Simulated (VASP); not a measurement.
# AgCl in VASP: how settings move the PBE single point

The PBE single point of AgCl (zincblende), under +1.0 % strain along [111] alone is repeated with altered inputs. Which of them can be trusted? This is a trial cell built on a prototype, not taken from a measured structure, and it needn't be the compound's ground state.

The runs shown are made with VASP 6.6.1. PAW datasets, plane waves. Simulation only: spin-unpolarised, and no claim that this is the phase found in nature.

### Step 1. Starting point

The cell comes from an earlier relaxation with r2SCAN in another program, then strained, with the atoms relaxed again.

It is trigonal, R3m (No. 160); conventional cell a = 4.233 Å, c = 10.476 Å, 27.09 Å³ an atom. Around Ag lie 4 Cl at 2.59–2.60 Å; around Cl lie 4 Ag at 2.59–2.60 Å.

Coordinates:

```xyz
2
Lattice="0.0206 3.0138 3.0138 3.0138 0.0206 3.0138 3.0138 3.0138 0.0206" Properties=species:S:1:pos:R:3 pbc="T T T"
Ag    0.0073    0.0073    0.0073
Cl    1.5048    1.5048    1.5048
```

### Step 2. Reference

Input file INCAR:

```
ENCUT = 520.000000
SIGMA = 0.020000
EDIFF = 1.00e-07
GGA = PE
PREC = Accurate
IBRION = -1
ISIF = 2
ISMEAR = -1
NBANDS = 16
NELM = 120
NSW = 0
LASPH = .TRUE.
LCHARG = .FALSE.
LWAVE = .FALSE.
LREAL = .FALSE.
```

Input file KPOINTS:

```
KPOINTS created by Atomic Simulation Environment
0
Gamma
8 8 8
0 0 0
```

Input file POSCAR:

```
Ag Cl
 1.0000000000000000
     0.0205536243000000    3.0137998757000002    3.0137998757000002
     3.0137998757000002    0.0205536243000000    3.0137998757000002
     3.0137998757000002    3.0137998757000002    0.0205536243000000
 Ag  Cl
   1   1
Cartesian
  0.0072516024876572  0.0072516024876572  0.0072516024876572
  1.5047867414373421  1.5047867414373421  1.5047867414373421
```

A file KPOINTS_OPT adds named points for the levels; it doesn't enter the self-consistent loop.

Potentials: the recommended PBE PAW datasets, 18 valence electrons.

Command:

```console
> mpirun -np 1 vasp_std
```

The closing lines of the self-consistent loop in OSZICAR:

```text
DAV:  12    -0.544991592802E+01   -0.74060E-06   -0.78650E-07  2488   0.698E-03    0.184E-03
DAV:  13    -0.544991603552E+01   -0.10751E-06   -0.21629E-07  2704   0.415E-03    0.729E-04
DAV:  14    -0.544991603771E+01   -0.21844E-08   -0.14974E-08  1984   0.106E-03
   1 F= -.54499160E+01 E0= -.54499160E+01  d E =-.309345E-12
```

It took 51 s on 1 MPI rank of Intel Xeon Platinum 8488C, shared host; peak memory 0.22 GiB.

Values of the reference: energy (σ→0) -5.4499 eV, pressure 0.72 GPa, gap on the mesh 1.25 eV.

### Step 3. Variant 1

Edit INCAR of step 2 so:

```diff
@@ -1,2 +1 @@
-ENCUT = 520.000000
 SIGMA = 0.020000
@@ -15 +14,8 @@
 LREAL = .FALSE.
+ENCUT = 500
+LDAU = .TRUE.
+LDAUTYPE = 2
+LDAUL = 2 -1
+LDAUU = 5.0 0
+LDAUJ = 0 0
+LMAXMIX = 4
```

KPOINTS is that of step 2.

POSCAR is that of step 2.

Command:

```console
> mpirun -np 1 vasp_std
```

Standard output, without the iteration lines:

```text
POSCAR found type information on POSCAR AgCl
 POSCAR found :  2 types and       2 ions
 LDA part: xc-table for (Slater+PW92), standard interpolation
 POSCAR, INCAR and KPOINTS ok, starting setup
 FFT: planning ... GRIDC
 FFT: planning ... GRID_SOFT
 FFT: planning ... GRID
 WAVECAR not read
 entering main loop
```

OSZICAR:

```text
N       E                     dE             d eps       ncg     rms          rms(c)
DAV:   1     0.101266346922E+03    0.10127E+03   -0.83360E+03  2128   0.950E+02
DAV:   2    -0.167260977961E+00   -0.10143E+03   -0.95827E+02  2560   0.214E+02
DAV:   3    -0.432472816637E+01   -0.41575E+01   -0.41478E+01  2656   0.454E+01
DAV:   4    -0.435976355191E+01   -0.35035E-01   -0.35033E-01  2688   0.445E+00
DAV:   5    -0.436036004513E+01   -0.59649E-03   -0.59649E-03  2608   0.569E-01    0.584E+00
DAV:   6    -0.424111366138E+01    0.11925E+00   -0.15996E-01  2560   0.508E+00    0.384E+00
DAV:   7    -0.424582372959E+01   -0.47101E-02   -0.12391E-01  2592   0.240E+00    0.148E+00
DAV:   8    -0.424775829101E+01   -0.19346E-02   -0.88738E-03  2640   0.959E-01    0.242E-01
DAV:   9    -0.424818447951E+01   -0.42619E-03   -0.11880E-03  2376   0.443E-01    0.478E-02
DAV:  10    -0.424842505834E+01   -0.24058E-03   -0.26178E-04  2568   0.140E-01    0.412E-02
DAV:  11    -0.424848313948E+01   -0.58081E-04   -0.60365E-05  2368   0.524E-02    0.776E-03
DAV:  12    -0.424848515874E+01   -0.20193E-05   -0.23170E-06  2768   0.149E-02    0.257E-03
DAV:  13    -0.424848556276E+01   -0.40402E-06   -0.81154E-07  2496   0.878E-03    0.114E-03
DAV:  14    -0.424848556588E+01   -0.31241E-08   -0.43851E-08  2216   0.208E-03
   1 F= -.42484856E+01 E0= -.42484856E+01  d E =-.160232E-10
```

OUTCAR, selected sections:

```text
k-points           NKPTS =     65   k-points in BZ     NKDIM =     65   number of bands    NBANDS=     16

   NELECT =      18.0000    total number of electrons

   dimension x,y,z NGX =    32 NGY =   32 NGZ =   32
   dimension x,y,z NGXF=    64 NGYF=   64 NGZF=   64

  energy-cutoff  :      500.00
  volume of cell :       54.19
      direct lattice vectors                 reciprocal lattice vectors
     0.020553624  3.013799876  3.013799876    -0.167610388  0.166475055  0.166475055
     3.013799876  0.020553624  3.013799876     0.166475055 -0.167610388  0.166475055
     3.013799876  3.013799876  0.020553624     0.166475055  0.166475055 -0.167610388

 k-points in reciprocal lattice and weights: KPOINTS created by Atomic Simulation Env
   0.00000000  0.00000000  0.00000000       0.002
   0.12500000 -0.00000000 -0.00000000       0.012
   0.25000000 -0.00000000 -0.00000000       0.012
   0.37500000  0.00000000  0.00000000       0.012
   0.50000000 -0.00000000 -0.00000000       0.006
   0.12500000  0.12500000 -0.00000000       0.012
   0.25000000  0.12500000  0.00000000       0.023
   0.37500000  0.12500000 -0.00000000       0.023
[... 57 more k-points ...]

 E-fermi :   1.2453

 k-point     1 :       0.0000    0.0000    0.0000
  band No.  band energies     occupation
      1     -13.1326      2.00000
      2      -3.4209      2.00000
      3      -3.3832      2.00000
      4      -3.3832      2.00000
      5      -2.1635      2.00000
      6      -2.1635      2.00000
      7       0.8474      2.00000
      8       0.8474      2.00000
      9       0.8587      2.00000
     10       3.0423      0.00000
     11       9.7860      0.00000
     12       9.9100      0.00000
     13       9.9100      0.00000
     14      14.0215      0.00000
     15      14.0215      0.00000
     16      14.5301      0.00000

 k-point     2 :       0.1250   -0.0000   -0.0000
  band No.  band energies     occupation
      1     -13.1108      2.00000
      2      -3.3865      2.00000
      3      -3.3510      2.00000
      4      -3.3444      2.00000
      5      -2.1670      2.00000
      6      -2.1658      2.00000
      7       0.4143      2.00000
      8       0.7763      2.00000
      9       0.7801      2.00000
     10       3.5247      0.00000
     11       9.4063      0.00000
     12       9.9466      0.00000
     13      10.0388      0.00000
     14      13.4882      0.00000
     15      13.5161      0.00000
     16      14.7732      0.00000

 k-point     3 :       0.2500   -0.0000   -0.0000
  band No.  band energies     occupation
      1     -13.0578      2.00000
      2      -3.3014      2.00000
      3      -3.2766      2.00000
      4      -3.1910      2.00000
      5      -2.1643      2.00000
      6      -2.1596      2.00000
      7      -0.4464      2.00000
      8       0.5874      2.00000
      9       0.5998      2.00000
     10       4.4585      0.00000
     11       8.6806      0.00000
     12      10.1673      0.00000
     13      10.2071      0.00000
     14      13.2235      0.00000
     15      13.3067      0.00000
     16      13.9971      0.00000

[... the tables of k-points 4 to 65 left out ...]

  Total        0.2424453      0.2424453      0.2424453     -0.0055057     -0.0055057     -0.0055057
  in kB        7.1683083      7.1683083      7.1683083     -0.1627867     -0.1627867     -0.1627867
  external PRESSURE =       7.1683083 kB  Pullay stress =       0.0000000 kB

 POSITION                                       TOTAL-FORCE (eV/Angst)
 -----------------------------------------------------------------------------------
      0.00725      0.00725      0.00725        -0.004857     -0.004857     -0.004857
      1.50479      1.50479      1.50479         0.004857      0.004857      0.004857
 -----------------------------------------------------------------------------------
    total drift:                               -0.000117     -0.000117     -0.000117

  FREE ENERGIE OF THE ION-ELECTRON SYSTEM (eV)
  ---------------------------------------------------
  free  energy   TOTEN  =        -4.2484855659 eV

  energy  without entropy=       -4.2484855659  energy(sigma->0) =       -4.24848557
```

Run time: 55 s. Hardware: 1 MPI rank of Intel Xeon Platinum 8488C, shared host; peak memory 0.2 GiB.

Changed: ENCUT = 500, LDAU = .TRUE., LDAUTYPE = 2, LDAUL = 2 -1, LDAUU = 5.0 0, LDAUJ = 0 0, LMAXMIX = 4. VASP runs to the end. Its total energy is on another scale than the reference's; the gap on the mesh goes from 1.25 to 2.18 eV.

### Step 4. Variant 2

Input file INCAR:

```
ENCUT = 520.000000
SIGMA = 0.020000
GGA = PE
PREC = Accurate
IBRION = -1
ISIF = 2
ISMEAR = -1
NBANDS = 16
NSW = 0
LASPH = .TRUE.
LCHARG = .FALSE.
LWAVE = .FALSE.
LREAL = .FALSE.
BMIX = 3.0
EDIFF = 1e-05
NELM = 96
```

KPOINTS is that of step 2.

POSCAR is that of step 2.

Command:

```console
> mpirun -np 1 vasp_std
```

Printed to the terminal (iteration lines stand in OSZICAR):

```text
POSCAR found type information on POSCAR AgCl
 POSCAR found :  2 types and       2 ions
 LDA part: xc-table for (Slater+PW92), standard interpolation
 POSCAR, INCAR and KPOINTS ok, starting setup
 FFT: planning ... GRIDC
 FFT: planning ... GRID_SOFT
 FFT: planning ... GRID
 WAVECAR not read
 entering main loop
```

OSZICAR:

```text
N       E                     dE             d eps       ncg     rms          rms(c)
DAV:   1     0.999829911098E+02    0.99983E+02   -0.83073E+03  2120   0.979E+02
DAV:   2    -0.151634901607E+01   -0.10150E+03   -0.94677E+02  2568   0.216E+02
DAV:   3    -0.560388486185E+01   -0.40875E+01   -0.40775E+01  2640   0.454E+01
DAV:   4    -0.563901155019E+01   -0.35127E-01   -0.35124E-01  2728   0.449E+00
DAV:   5    -0.563960782881E+01   -0.59628E-03   -0.59627E-03  2528   0.581E-01    0.553E+00
DAV:   6    -0.553393751576E+01    0.10567E+00   -0.47905E-02  2744   0.273E+00    0.361E+00
DAV:   7    -0.544721245781E+01    0.86725E-01   -0.18353E-01  2664   0.472E+00    0.763E-01
DAV:   8    -0.544605581381E+01    0.11566E-02   -0.31063E-02  2336   0.160E+00    0.447E-01
DAV:   9    -0.544701801335E+01   -0.96220E-03   -0.30041E-03  2472   0.721E-01    0.228E-01
DAV:  10    -0.544811191284E+01   -0.10939E-02   -0.74888E-04  2504   0.230E-01    0.157E-01
DAV:  11    -0.544941563903E+01   -0.13037E-02   -0.89586E-04  2232   0.196E-01    0.885E-02
DAV:  12    -0.544958656682E+01   -0.17093E-03   -0.74025E-05  2824   0.568E-02    0.538E-02
DAV:  13    -0.544987744646E+01   -0.29088E-03   -0.35235E-04  2296   0.154E-01    0.210E-02
DAV:  14    -0.544990965279E+01   -0.32206E-04   -0.43424E-05  2696   0.476E-02    0.268E-02
DAV:  15    -0.544991456755E+01   -0.49148E-05   -0.32554E-06  2016   0.148E-02
   1 F= -.54499146E+01 E0= -.54499146E+01  d E =-.313279E-12
```

Parts of OUTCAR:

```text
k-points           NKPTS =     65   k-points in BZ     NKDIM =     65   number of bands    NBANDS=     16

   NELECT =      18.0000    total number of electrons

   dimension x,y,z NGX =    32 NGY =   32 NGZ =   32
   dimension x,y,z NGXF=    64 NGYF=   64 NGZF=   64

  energy-cutoff  :      520.00
  volume of cell :       54.19
      direct lattice vectors                 reciprocal lattice vectors
     0.020553624  3.013799876  3.013799876    -0.167610388  0.166475055  0.166475055
     3.013799876  0.020553624  3.013799876     0.166475055 -0.167610388  0.166475055
     3.013799876  3.013799876  0.020553624     0.166475055  0.166475055 -0.167610388

 k-points in reciprocal lattice and weights: KPOINTS created by Atomic Simulation Env
   0.00000000  0.00000000  0.00000000       0.002
   0.12500000 -0.00000000 -0.00000000       0.012
   0.25000000 -0.00000000 -0.00000000       0.012
   0.37500000  0.00000000  0.00000000       0.012
   0.50000000 -0.00000000 -0.00000000       0.006
   0.12500000  0.12500000 -0.00000000       0.012
   0.25000000  0.12500000  0.00000000       0.023
   0.37500000  0.12500000 -0.00000000       0.023
[... 57 more k-points ...]

 E-fermi :   2.1352

 k-point     1 :       0.0000    0.0000    0.0000
  band No.  band energies     occupation
      1     -13.1491      2.00000
      2      -2.4103      2.00000
      3      -2.3610      2.00000
      4      -2.3610      2.00000
      5      -0.4385      2.00000
      6      -0.4385      2.00000
      7       1.6496      2.00000
      8       1.6496      2.00000
      9       1.6709      2.00000
     10       2.9206      0.00000
     11       9.6752      0.00000
     12       9.7989      0.00000
     13       9.7989      0.00000
     14      14.2807      0.00000
     15      14.2807      0.00000
     16      14.4719      0.00000

 k-point     2 :       0.1250   -0.0000   -0.0000
  band No.  band energies     occupation
      1     -13.1238      2.00000
      2      -2.4145      2.00000
      3      -2.3678      2.00000
      4      -2.3339      2.00000
      5      -0.4434      2.00000
      6      -0.4418      2.00000
      7       1.2577      2.00000
      8       1.5816      2.00000
      9       1.5928      2.00000
     10       3.4259      0.00000
     11       9.3051      0.00000
     12       9.8380      0.00000
     13       9.9283      0.00000
     14      13.7232      0.00000
     15      13.7524      0.00000
     16      14.7934      0.00000

 k-point     3 :       0.2500   -0.0000   -0.0000
  band No.  band energies     occupation
      1     -13.0620      2.00000
      2      -2.4708      2.00000
      3      -2.2995      2.00000
      4      -2.2707      2.00000
      5      -0.4400      2.00000
      6      -0.4336      2.00000
      7       0.5821      2.00000
      8       1.3988      2.00000
      9       1.4066      2.00000
     10       4.3491      0.00000
     11       8.6049      0.00000
     12      10.0869      0.00000
     13      10.1220      0.00000
     14      13.4247      0.00000
     15      13.5087      0.00000
     16      14.0450      0.00000

[... the tables of k-points 4 to 65 left out ...]

  Total        0.2443908      0.2443908      0.2443908     -0.0073590     -0.0073590     -0.0073590
  in kB        7.2258299      7.2258299      7.2258299     -0.2175819     -0.2175819     -0.2175819
  external PRESSURE =       7.2258299 kB  Pullay stress =       0.0000000 kB

 POSITION                                       TOTAL-FORCE (eV/Angst)
 -----------------------------------------------------------------------------------
      0.00725      0.00725      0.00725        -0.001192     -0.001192     -0.001192
      1.50479      1.50479      1.50479         0.001192      0.001192      0.001192
 -----------------------------------------------------------------------------------
    total drift:                               -0.000109     -0.000109     -0.000109

  FREE ENERGIE OF THE ION-ELECTRON SYSTEM (eV)
  ---------------------------------------------------
  free  energy   TOTEN  =        -5.4499145676 eV

  energy  without entropy=       -5.4499145676  energy(sigma->0) =       -5.44991457
```

Wall time 58 s (1 MPI rank of Intel Xeon Platinum 8488C, shared host); peak memory 0.2 GiB.

Changed: BMIX = 3, EDIFF = 1e-05, NELM = 96. The run ends normally. Against the reference the energy moves by less than 0.1 meV/atom.

### Step 5. Variant 3

Edit INCAR of step 2 so:

```diff
@@ -8,4 +8,2 @@
 ISMEAR = -1
-NBANDS = 16
-NELM = 120
 NSW = 0
@@ -15 +13,3 @@
 LREAL = .FALSE.
+NBANDS = 10
+NELM = 51
```

Input file KPOINTS:

```
KPOINTS created by Atomic Simulation Environment
0
Monkhorst-Pack
8 8 8
0 0 0
```

POSCAR is that of step 2.

Command:

```console
> mpirun -np 1 vasp_std
```

Standard output, without the iteration lines:

```text
POSCAR found type information on POSCAR AgCl
 POSCAR found :  2 types and       2 ions
 LDA part: xc-table for (Slater+PW92), standard interpolation
 POSCAR, INCAR and KPOINTS ok, starting setup
 FFT: planning ... GRIDC
 FFT: planning ... GRID_SOFT
 FFT: planning ... GRID
 WAVECAR not read
 entering main loop
```

OSZICAR:

```text
N       E                     dE             d eps       ncg     rms          rms(c)
DAV:   1     0.109808567587E+03    0.10981E+03   -0.86339E+03  1224   0.156E+03
DAV:   2     0.120287902735E+01   -0.10861E+03   -0.10497E+03  1364   0.294E+02
DAV:   3    -0.551700219566E+01   -0.67199E+01   -0.66891E+01  1316   0.779E+01
DAV:   4    -0.563693272704E+01   -0.11993E+00   -0.11979E+00  1356   0.114E+01
DAV:   5    -0.563954377620E+01   -0.26110E-02   -0.26109E-02  1328   0.172E+00    0.553E+00
DAV:   6    -0.545374830112E+01    0.18580E+00   -0.59480E-01  1400   0.106E+01    0.386E+00
DAV:   7    -0.544926295951E+01    0.44853E-02   -0.10866E-01  1220   0.312E+00    0.194E+00
DAV:   8    -0.544949424500E+01   -0.23129E-03   -0.66908E-03  1300   0.112E+00    0.174E-01
DAV:   9    -0.544972297314E+01   -0.22873E-03   -0.66363E-04  1324   0.443E-01    0.513E-02
DAV:  10    -0.544992562184E+01   -0.20265E-03   -0.29381E-04  1284   0.166E-01    0.491E-02
DAV:  11    -0.544993018083E+01   -0.45590E-05   -0.89367E-06  1342   0.430E-02    0.991E-03
DAV:  12    -0.544993181891E+01   -0.16381E-05   -0.30682E-06  1276   0.171E-02    0.641E-03
DAV:  13    -0.544993213110E+01   -0.31219E-06   -0.53577E-07  1328   0.672E-03    0.141E-03
DAV:  14    -0.544993216947E+01   -0.38364E-07   -0.38629E-08   702   0.300E-03
   1 F= -.54499322E+01 E0= -.54499322E+01  d E =-.213410E-10
```

OUTCAR, selected sections:

```text
k-points           NKPTS =     60   k-points in BZ     NKDIM =     60   number of bands    NBANDS=     10

   NELECT =      18.0000    total number of electrons

   dimension x,y,z NGX =    32 NGY =   32 NGZ =   32
   dimension x,y,z NGXF=    64 NGYF=   64 NGZF=   64

  energy-cutoff  :      520.00
  volume of cell :       54.19
      direct lattice vectors                 reciprocal lattice vectors
     0.020553624  3.013799876  3.013799876    -0.167610388  0.166475055  0.166475055
     3.013799876  0.020553624  3.013799876     0.166475055 -0.167610388  0.166475055
     3.013799876  3.013799876  0.020553624     0.166475055  0.166475055 -0.167610388

 k-points in reciprocal lattice and weights: KPOINTS created by Atomic Simulation Env
   0.06250000  0.06250000  0.06250000       0.004
   0.18750000  0.06250000  0.06250000       0.012
   0.31250000  0.06250000  0.06250000       0.012
   0.43750000  0.06250000  0.06250000       0.012
  -0.43750000  0.06250000  0.06250000       0.012
  -0.31250000  0.06250000  0.06250000       0.012
  -0.18750000  0.06250000  0.06250000       0.012
  -0.06250000  0.06250000  0.06250000       0.012
[... 52 more k-points ...]

 E-fermi :   2.0272

 k-point     1 :       0.0625    0.0625    0.0625
  band No.  band energies     occupation
      1     -13.1430      2.00000
      2      -2.4215      2.00000
      3      -2.3533      2.00000
      4      -2.3533      2.00000
      5      -0.4403      2.00000
      6      -0.4403      2.00000
      7       1.5453      2.00000
      8       1.6301      2.00000
      9       1.6301      2.00000
     10       3.0719      0.00000

 k-point     2 :       0.1875    0.0625    0.0625
  band No.  band energies     occupation
      1     -13.1105      2.00000
      2      -2.4495      2.00000
      3      -2.3275      2.00000
      4      -2.3229      2.00000
      5      -0.4574      2.00000
      6      -0.4317      2.00000
      7       1.1265      2.00000
      8       1.4589      2.00000
      9       1.5786      2.00000
     10       3.6641      0.00000

 k-point     3 :       0.3125    0.0625    0.0625
  band No.  band energies     occupation
      1     -13.0469      2.00000
      2      -2.4809      2.00000
      3      -2.2670      2.00000
      4      -2.2586      2.00000
      5      -0.4527      2.00000
      6      -0.4153      2.00000
      7       0.4643      2.00000
      8       1.2345      2.00000
      9       1.4076      2.00000
     10       4.5872      0.00000

 k-point     4 :       0.4375    0.0625    0.0625
  band No.  band energies     occupation
      1     -12.9889      2.00000
      2      -2.4502      2.00000
      3      -2.2181      2.00000
      4      -2.2010      2.00000
      5      -0.4067      2.00000
      6      -0.3872      2.00000
      7      -0.0968      2.00000
      8       1.0534      2.00000
      9       1.2009      2.00000
     10       5.3019      0.00000

[... the tables of k-points 5 to 60 left out ...]

  Total        0.2422797      0.2422797      0.2422797     -0.0074274     -0.0074274     -0.0074274
  in kB        7.1634124      7.1634124      7.1634124     -0.2196033     -0.2196033     -0.2196033
  external PRESSURE =       7.1634124 kB  Pullay stress =       0.0000000 kB

 POSITION                                       TOTAL-FORCE (eV/Angst)
 -----------------------------------------------------------------------------------
      0.00725      0.00725      0.00725        -0.001150     -0.001150     -0.001150
      1.50479      1.50479      1.50479         0.001150      0.001150      0.001150
 -----------------------------------------------------------------------------------
    total drift:                               -0.000120     -0.000120     -0.000120

  FREE ENERGIE OF THE ION-ELECTRON SYSTEM (eV)
  ---------------------------------------------------
  free  energy   TOTEN  =        -5.4499321695 eV

  energy  without entropy=       -5.4499321694  energy(sigma->0) =       -5.44993217
```

Wall time 26 s (1 MPI rank of Intel Xeon Platinum 8488C, shared host); peak memory 0.18 GiB.

Changed: NBANDS = 10, NELM = 51, shifted mesh. VASP runs to the end. Against the reference the energy moves by less than 0.1 meV/atom; the gap on the mesh goes from 1.25 to 1.44 eV.

[end of part 1 of 2]
